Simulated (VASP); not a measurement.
The system is MoBr3.

```
CELL_PARAMETERS angstrom
5.71500 -3.30000 0.00000
5.71500 3.30000 0.00000
0.00000 0.00000 6.07000
ATOMIC_POSITIONS crystal
Mo 0.00000 0.00000 0.00000
Mo 0.00000 0.00000 0.50000
Br 0.68000 0.00000 0.75000
Br 0.00000 0.32000 0.75000
Br 0.32000 0.68000 0.75000
Br 0.00000 0.68000 0.25000
Br 0.32000 0.00000 0.25000
Br 0.68000 0.32000 0.25000
```

The cell was built by a generator and needn't be a form met in nature.

```yaml
Program: VASP 6.6.1
Task: relaxation of cell and atoms
Functional: PBE
Potentials_or_basis: VASP PAW PBE potentials, release 64 (Mo_sv, Br)
Cutoff: 520 eV
k_mesh: 3 × 3 × 3
Occupations: gaussian, width 0.15 eV
Spin: no spin polarisation
```

At the start: pressure -0.8 GPa; volume 28.62 Å³/atom.

How do energy, volume and symmetry change on relaxing?

Over 19 steps the energy falls by 34.5 meV/atom and the volume is 33.81 Å³/atom (+18.1 %); space group P6_3/mcm (No. 193, to 0.05 Å).

Step by step:
```tsv
step	energy change (eV)	largest force (eV/Å)	pressure (GPa)	volume (Å³)
1	0.0000	0.4760	-0.79	228.95
2	-0.0307	0.0765	1.43	224.30
3	-0.0342	0.1713	0.87	225.42
4	-0.0737	0.1747	0.89	228.08
5	-0.1797	0.0326	0.95	236.15
6	-0.0605	0.6689	1.56	252.70
7	-0.2005	0.1056	1.07	240.23
8	-0.1995	0.3026	-1.11	252.47
9	-0.2186	0.1082	-0.06	246.12
10	-0.2317	0.1288	-0.06	248.69
11	-0.2478	0.1728	-0.14	256.40
12	-0.2573	0.0300	0.42	257.76
13	-0.2575	0.0344	0.70	258.21
14	-0.2616	0.0436	0.68	259.79
15	-0.2697	0.0961	0.51	264.57
16	-0.2712	0.1098	0.52	266.52
17	-0.2713	0.1562	0.46	270.44
18	-0.2717	0.1374	0.47	268.75
19	-0.2761	0.0301	0.18	270.47
```

Final structure:
```cif
data_structure
_symmetry_space_group_name_H-M 'P 1'
_symmetry_Int_Tables_number 1
_cell_length_a 7.0185
_cell_length_b 7.0185
_cell_length_c 6.3419
_cell_angle_alpha 90.000
_cell_angle_beta 90.000
_cell_angle_gamma 59.974
_cell_volume 270.47
loop_
_atom_site_label
_atom_site_type_symbol
_atom_site_fract_x
_atom_site_fract_y
_atom_site_fract_z
_atom_site_occupancy
Mo1 Mo 0.00000 0.00000 0.00000 1
Mo2 Mo 0.00000 0.00000 0.50000 1
Br1 Br 0.71368 0.99999 0.75000 1
Br2 Br 0.00001 0.28632 0.75000 1
Br3 Br 0.28622 0.71378 0.75000 1
Br4 Br 0.99999 0.71368 0.25000 1
Br5 Br 0.28632 0.00001 0.25000 1
Br6 Br 0.71378 0.28622 0.25000 1
```

Caveat: the volume moved by over 15 % at a fixed basis, so the end points are rough.

The PBE cell relaxation behind this (8 atoms in its input) needed 14 min on one MPI rank of Intel Xeon Platinum 8375C (Ice Lake). Launch command: `mpirun -np 1 vasp_std > vasp.out`. The host was shared with other jobs, which can slow a run.
